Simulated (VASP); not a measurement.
# SnNH₃Cl₂: training a force field on the fly along a reaction coordinate

SnNH₃Cl₂, molecule in box, 7 atoms in the cell. PBE, machine-learned force field trained on the fly; PAW potentials N, Sn, Cl, H (PBE set).

## Input

INCAR.step1:
```
SYSTEM = SnH3NCl2
  PREC = Normal
  ENCUT = 400
  EDIFF = 1E-5
  LREAL = .False.
  ALGO = Fast
  NELMIN = 4
  NELM = 100
  ISYM = 0
  ISMEAR = 0
  SIGMA = 0.05
  LWAVE = .False.
  LCHARG = .False.
  IBRION = 0
  ISIF = 2
  TEBEG = 300
  POTIM = 0.7
  RANDOM_SEED = 467302 0 0
  MDALGO = 1
  ANDERSEN_PROB = 0.1
  NSW = 160
  INCREM = 0.0
  ML_LMLFF = .True.
  ML_MODE = train
  ML_CTIFOR = 1E-6
  ML_WTSIF = 1E-10
  ML_NMDINT = 1
  ML_ICRITERIA = 0
```

INCAR.step2, as INCAR.step1 but for:
```
- TEBEG = 300
- RANDOM_SEED = 467302 0 0
- NSW = 160
- INCREM = 0.0
- ML_CTIFOR = 1E-6
- ML_NMDINT = 1
- ML_ICRITERIA = 0
+ TEBEG = 390
+ RANDOM_SEED = 581456 0 0
+ NSW = 4000
+ INCREM = -0.00030891629
+ ML_CTIFOR = 0.02
+ ML_NMDINT = 2
```

INCAR.step3, as INCAR.step2 but for:
```
- RANDOM_SEED = 581456 0 0
- INCREM = -0.00030891629
+ RANDOM_SEED = 897107 0 0
+ INCREM = 0.00030891629
```

INCAR.step4:
```
SYSTEM = SnH3NCl2
  PREC = Normal
  ENCUT = 400
  EDIFF = 1E-5
  LREAL = .False.
  ALGO = Fast
  NELMIN = 4
  NELM = 100
  ISYM = 0
  ISMEAR = 0
  SIGMA = 0.05
  LWAVE = .False.
  LCHARG = .False.
  ML_LMLFF = .True.
  ML_MODE = refit
  ML_WTSIF = 1E-10
```

INCAR.step5:
```
SYSTEM = SnH3NCl2
  PREC = Normal
  ENCUT = 400
  ISYM = 0
  ISMEAR = 0
  SIGMA = 0.05
  LWAVE = .False.
  LCHARG = .False.
  ML_LMLFF = .True.
  ML_MODE = run
  NWRITE = 0
  IBRION = 0
  ISIF = 2
  TEBEG = 300
  POTIM = 0.7
  RANDOM_SEED = 536408 0 0
  MDALGO = 1
  ANDERSEN_PROB = 0.014
  NSW = 3600
  ML_OUTBLOCK = 10
  LBLUEOUT = .True.
  INCREM = -0.00034324032
```

INCAR.step6:
```
SYSTEM = SnH3NCl2
  PREC = Normal
  ENCUT = 400
  ISYM = 0
  ISMEAR = 0
  SIGMA = 0.05
  LWAVE = .False.
  LCHARG = .False.
  ML_LMLFF = .True.
  ML_MODE = run
  NWRITE = 2
  IBRION = -1
  NSW = 0
```

INCAR.step7:
```
SYSTEM = SnH3NCl2
  PREC = Normal
  ENCUT = 400
  EDIFF = 1E-5
  LREAL = .False.
  ALGO = Fast
  NELMIN = 4
  NELM = 100
  ISYM = 0
  ISMEAR = 0
  SIGMA = 0.05
  LWAVE = .False.
  LCHARG = .False.
```

KPOINTS:
```
k-points
0
Gamma
  1 1 1
```

ICONST:
```
T 2 5 6 1 0
```

POSCAR.step1:
```
SnH3NCl2
1.0
    9.0000000000      0.0000000000      0.0000000000
    0.0000000000     10.0000000000      0.0000000000
    0.0000000000      0.0000000000      9.5000000000
N Sn Cl H
1 1 2 3
Direct
    0.3719277900      0.6192650000      0.4750315800
    0.4949944500      0.4545550000      0.4495368400
    0.5314611200      0.3734650000      0.6747894700
    0.3441055600      0.3094550000      0.3252105300
    0.4204833300      0.6905450000      0.5350210500
    0.3367833300      0.6608550000      0.3838210500
    0.6632166700      0.4586050000      0.3680105300
```

POSCAR.step6:
```
SnH3NCl2
   1.00000000000000
     9.0000000000000000    0.0000000000000000    0.0000000000000000
     0.0000000000000000   10.0000000000000000    0.0000000000000000
     0.0000000000000000    0.0000000000000000    9.5000000000000000
  N               Sn              Cl              H
     1     1     2     3
Direct
  0.3391943900    0.5994395000    0.5328446600
  0.4826624500    0.4648674000    0.4523022400
  0.6081471800    0.3379664200    0.6269546300
  0.3268007400    0.3204815900    0.3343330600
  0.2353598300    0.5643002500    0.5421648700
  0.3652140600    0.6532089300    0.6206832000
  0.6368984800    0.5134939200    0.3587506500
```

POSCAR.step8:
```
SnH3NCl2
   1.00000000000000
     9.0000000000000000    0.0000000000000000    0.0000000000000000
     0.0000000000000000   10.0000000000000000    0.0000000000000000
     0.0000000000000000    0.0000000000000000    9.5000000000000000
  N               Sn              Cl              H
     1     1     2     3
Direct
  0.3251959000    0.5963637500    0.5250369900
  0.4810100700    0.4643999600    0.4542446500
  0.5790579100    0.3526479300    0.6499240900
  0.3682783100    0.3056784800    0.3093668600
  0.2131333000    0.5790083300    0.5472170100
  0.3479034600    0.6984053100    0.5457666100
  0.6293793100    0.5564531100    0.3781369900
```

Commands (each step's output is kept before the next begins):
```
cat potpaw_PBE.64/N/POTCAR potpaw_PBE.64/Sn/POTCAR potpaw_PBE.64/Cl/POTCAR potpaw_PBE.64/H/POTCAR > POTCAR
cp INCAR.step1 INCAR
cp POSCAR.step1 POSCAR
mpirun -np 4 vasp_gam > vasp.out
cp ML_ABN ../ML_AB
cp CONTCAR POSCAR
cp ../ML_AB ML_AB
cp INCAR.step2 INCAR
mpirun -np 4 vasp_gam > vasp.out
cp ML_ABN ../ML_AB
cp CONTCAR POSCAR
cp ../ML_AB ML_AB
cp INCAR.step3 INCAR
mpirun -np 4 vasp_gam > vasp.out
cp ML_ABN ../ML_AB
cp ML_FFN ../ML_FF.bayes
cp CONTCAR POSCAR
cp ../ML_AB ML_AB
cp INCAR.step4 INCAR
mpirun -np 4 vasp_gam > vasp.out
cp ML_FFN ../ML_FF
cp ../ML_FF ML_FF
cp INCAR.step5 INCAR
mpirun -np 4 vasp_gam > vasp.out
cp XDATCAR ../XDATCAR.path
# POSCAR: frame 29 of ../XDATCAR.path
cp INCAR.step6 INCAR
cp POSCAR.step6 POSCAR
mpirun -np 4 vasp_gam > vasp.out
rm ML_AB
# POSCAR: frame 29 of ../XDATCAR.path
cp INCAR.step7 INCAR
mpirun -np 4 vasp_gam > vasp.out
# POSCAR: frame 180 of ../XDATCAR.path
cp INCAR.step6 INCAR
cp POSCAR.step8 POSCAR
mpirun -np 4 vasp_gam > vasp.out
# POSCAR: frame 180 of ../XDATCAR.path
cp INCAR.step7 INCAR
mpirun -np 4 vasp_gam > vasp.out
```

## Result

- Force error of the fit (eV/Å): 0.004
- Energy error of the fit (eV/atom): 0.0001
- DFT steps: 1336

The training runs are MD at 300 to 390 K, 5.7 ps in all.

Reaction coordinate: the dihedral angle of the four atoms in ICONST, zero where N1 lies in the plane of the others.

Between a frame near the start and one halfway, the force field gives 0.160 eV and DFT 0.158 eV.

ICONST:
```
T 2 5 6 1 0
```

ML_LOGFILE.step1:
```
# STATUS This line describes the overall status of each step.
# STATUS
# STATUS nstep ..... MD time step or input structure counter
# STATUS state ..... One-word description of step action
# STATUS             - "accurate"  (1) : Errors are low, force field is used
# STATUS             - "threshold" (2) : Errors exceeded threshold, structure is sampled from ab initio
# STATUS             - "learning"  (3) : Stored configurations are used for training force field
# STATUS             - "critical"  (4) : Errors are high, ab initio sampling and learning is enforced
# STATUS             - "predict"   (5) : Force field is used in prediction mode only, no error checking
# STATUS             - "predfast"  (6) : Prediction mode only, no error checking, no error estimates
# STATUS             - "interval"  (7) : Errors exceeded threshold, but too close to last sampling (ML_NMDINT)
# STATUS is ........ Integer representation of above one-word description (integer in parenthesis)
# STATUS doabin .... Perform ab initio calculation (T/F)
# STATUS iff ....... Force field available (T/F, False after startup hints to possible convergence problems)
[... 34 lines left out ...]
BEEF                  157   4.71043380E-06   5.56699985E-03   2.53041166E-03   1.00000000E-06   9.82112927E-02   6.66823048E-02
BEEF                  158   4.55927531E-06   5.36083105E-03   2.44849504E-03   1.00000000E-06   9.88290786E-02   6.64349416E-02
BEEF                  159   4.54150162E-06   5.29007986E-03   2.43328732E-03   1.00000000E-06   1.00602475E-01   6.70305025E-02
BEEF                  160   4.53187307E-06   5.20374288E-03   2.44506337E-03   1.00000000E-06   9.93843624E-02   6.64456083E-02
ERR                   157   8.69741548E-05   1.02113730E-02   9.32587739E-01
ERR                   158   8.69767412E-05   1.00987488E-02   9.22913184E-01
ERR                   159   8.81243982E-05   1.01595244E-02   9.12375942E-01
ERR                   160   8.75538307E-05   1.01231497E-02   9.17236574E-01
```

ML_LOGFILE.step2:
```
# STATUS This line describes the overall status of each step.
# STATUS
# STATUS nstep ..... MD time step or input structure counter
# STATUS state ..... One-word description of step action
# STATUS             - "accurate"  (1) : Errors are low, force field is used
# STATUS             - "threshold" (2) : Errors exceeded threshold, structure is sampled from ab initio
# STATUS             - "learning"  (3) : Stored configurations are used for training force field
# STATUS             - "critical"  (4) : Errors are high, ab initio sampling and learning is enforced
# STATUS             - "predict"   (5) : Force field is used in prediction mode only, no error checking
# STATUS             - "predfast"  (6) : Prediction mode only, no error checking, no error estimates
# STATUS             - "interval"  (7) : Errors exceeded threshold, but too close to last sampling (ML_NMDINT)
# STATUS is ........ Integer representation of above one-word description (integer in parenthesis)
# STATUS doabin .... Perform ab initio calculation (T/F)
# STATUS iff ....... Force field available (T/F, False after startup hints to possible convergence problems)
[... 34 lines left out ...]
BEEF                 3997   1.38722921E-05   7.10867890E-03   3.23688066E-03   6.50189768E-03   5.12894112E-02   3.23827655E-02
BEEF                 3998   1.42223806E-05   7.10452050E-03   3.21800174E-03   6.50189768E-03   5.00014529E-02   3.18111550E-02
BEEF                 3999   1.49388942E-05   7.23159897E-03   3.25925783E-03   6.50189768E-03   4.91682311E-02   3.15210566E-02
BEEF                 4000   1.26774007E-05   6.60554925E-03   3.00664817E-03   6.41780227E-03   4.90770151E-02   3.12330615E-02
ERR                  3965   1.51446047E-04   1.42921496E-02   1.00269393E+00
ERR                  3980   1.50273464E-04   1.42568227E-02   9.97056653E-01
ERR                  3992   1.50011782E-04   1.42887904E-02   9.96296639E-01
ERR                  4000   1.49892198E-04   1.42953879E-02   9.99201907E-01
```

ML_LOGFILE.step3:
```
# STATUS This line describes the overall status of each step.
# STATUS
# STATUS nstep ..... MD time step or input structure counter
# STATUS state ..... One-word description of step action
# STATUS             - "accurate"  (1) : Errors are low, force field is used
# STATUS             - "threshold" (2) : Errors exceeded threshold, structure is sampled from ab initio
# STATUS             - "learning"  (3) : Stored configurations are used for training force field
# STATUS             - "critical"  (4) : Errors are high, ab initio sampling and learning is enforced
# STATUS             - "predict"   (5) : Force field is used in prediction mode only, no error checking
# STATUS             - "predfast"  (6) : Prediction mode only, no error checking, no error estimates
# STATUS             - "interval"  (7) : Errors exceeded threshold, but too close to last sampling (ML_NMDINT)
# STATUS is ........ Integer representation of above one-word description (integer in parenthesis)
# STATUS doabin .... Perform ab initio calculation (T/F)
# STATUS iff ....... Force field available (T/F, False after startup hints to possible convergence problems)
[... 31 lines left out ...]
SPRSC                2089      1336      1336 N        245       243 Sn       343       341 Cl       330       329 H        751       746
BEEF                 3997   3.51871016E-05   1.15131221E-02   5.47751926E-03   2.00000000E-02   5.44342651E-02   4.07869980E-02
BEEF                 3998   3.59701072E-05   1.17697362E-02   5.61430976E-03   2.00000000E-02   5.53567948E-02   4.15740445E-02
BEEF                 3999   3.58855109E-05   1.16430684E-02   5.58279685E-03   2.00000000E-02   5.56291278E-02   4.16161767E-02
BEEF                 4000   3.55196616E-05   1.13020563E-02   5.54253800E-03   2.00000000E-02   5.52787832E-02   4.11760683E-02
ERR                     0   1.49641864E-04   1.42897440E-02   9.98558970E-01
ERR                  2089   1.50127806E-04   1.42120016E-02   9.99669759E-01
```

ML_LOGFILE.step4:
```
# STATUS This line describes the overall status of each step.
# STATUS
# STATUS nstep ..... MD time step or input structure counter
# STATUS state ..... One-word description of step action
# STATUS             - "accurate"  (1) : Errors are low, force field is used
# STATUS             - "threshold" (2) : Errors exceeded threshold, structure is sampled from ab initio
# STATUS             - "learning"  (3) : Stored configurations are used for training force field
# STATUS             - "critical"  (4) : Errors are high, ab initio sampling and learning is enforced
# STATUS             - "predict"   (5) : Force field is used in prediction mode only, no error checking
# STATUS             - "predfast"  (6) : Prediction mode only, no error checking, no error estimates
# STATUS             - "interval"  (7) : Errors exceeded threshold, but too close to last sampling (ML_NMDINT)
# STATUS is ........ Integer representation of above one-word description (integer in parenthesis)
# STATUS doabin .... Perform ab initio calculation (T/F)
# STATUS iff ....... Force field available (T/F, False after startup hints to possible convergence problems)
[... 20 lines left out ...]
# BEEF bee_ave_stress ... Bayesian error estimate of stresses (average) (kB)
# BEEF              nstep       bee_energy    bee_max_force    bee_ave_force        threshold   bee_max_stress   bee_ave_stress
# BEEF                  2                3                4                5                6                7                8
# SPRSC This line shows the results of sparsification regarding the number
# SPRSC of reference structures and local reference configurations.
# SPRSC
STATUS                  0  learning  3      T      F         0         0
STATUS                  1  accurate  1      F      T         1         1
SPRSC                   0      1336      1336 N        243       243 Sn       341       341 Cl       329       329 H        746       746
ERR                     0   5.12342319E-05   3.96339926E-03   9.52841697E-01
```

Limits: the nuclei move classically.

VASP 6.6.1 took 4484 s on 4 cores (Intel Xeon Platinum 8488C (Sapphire Rapids)), a shared host.
